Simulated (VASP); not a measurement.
OSZICAR of a VASP run on Pt:

### OSZICAR
```
       N       E                     dE             d eps       ncg     rms          rms(c)
DAV:   1    -0.690850684597E+02   -0.69085E+02   -0.96821E-04  3088   0.150E-01    0.191E-01
DAV:   2    -0.690924376901E+02   -0.73692E-02   -0.30776E-02  3176   0.876E-01    0.101E+00
DAV:   3    -0.690847106079E+02    0.77271E-02   -0.19700E-02  3488   0.710E-01    0.787E-02
DAV:   4    -0.690847440834E+02   -0.33476E-04   -0.40150E-04  2840   0.776E-02    0.292E-02
DAV:   5    -0.690847449208E+02   -0.83732E-06   -0.28861E-05  3280   0.260E-02    0.131E-02
DAV:   6    -0.690847441078E+02    0.81297E-06   -0.36731E-06  2000   0.120E-02
   1 F= -.69084744E+02 E0= -.69083309E+02  d E =-.430491E-02
```

Q: Which electronic solver shows in the log?

A: It is blocked Davidson (ALGO = Normal, or the opening steps of other solvers). The INCAR had ALGO = Normal.

Q: Can the final energy be trusted as converged?

A: Self-consistency was reached. It stopped with EDIFF = 1E-6, NELM = 100 (PBE GGA, plane waves, VASP's PBE PAW potentials (set 64)). This was a static run: the atoms were held fixed, with forces of up to 0.15 eV/Å left on them, so the energy is not that of a relaxed slab.

The cell is a thin slab with vacuum, built from Pt (fcc): (211) face.
